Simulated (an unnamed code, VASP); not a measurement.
## PdS2: VASP beside the unnamed code

```
Pd S
1.0
     3.51161    0.00000    0.00000
    -1.75580    3.04114    0.00000
     0.00000    0.00000   32.00000
Pd S
1 2
Direct
  0.00000 0.00000 0.50000
  0.33333 0.66667 0.53931
  0.66667 0.33333 0.46069
```

The cell was built by a generator and needn't be a form met in nature.

Alike in both runs: functional PBE; dispersion D3(BJ); k mesh 9 × 9 × 1; occupations gaussian, width 0.02 eV; no spin polarisation.

The unnamed code relaxed the structure, and its values are those at the end. VASP's run is a single point on that final structure, the one shown.

|  | VASP | unnamed code |
| --- | --- | --- |
| version | VASP 6.6.1 | unnamed code |
| potentials or method | VASP PAW PBE potentials, release 64 (Pd, S) | scalar-relativistic, plane waves, PAW |
| plane-wave cutoff (eV) | 520 | 420 |
| valence electrons in the cell | 22 | 30 |

The unnamed code gave:

```
gap on the k mesh at the Fermi level (eV) : 1.22
least direct gap on the mesh (eV)         : 1.45
rms of the force components (eV/Å)        : 0.000
```

Question: What did VASP give for the same quantities?

Answer: gap on the k mesh at the Fermi level (eV): 1.21; least direct gap on the mesh (eV): 1.45; rms of the force components (eV/Å): 0.013.

The two sets of potentials don't hold the same shells in valence.

As with any semilocal functional, this PBE gap is likely too small.
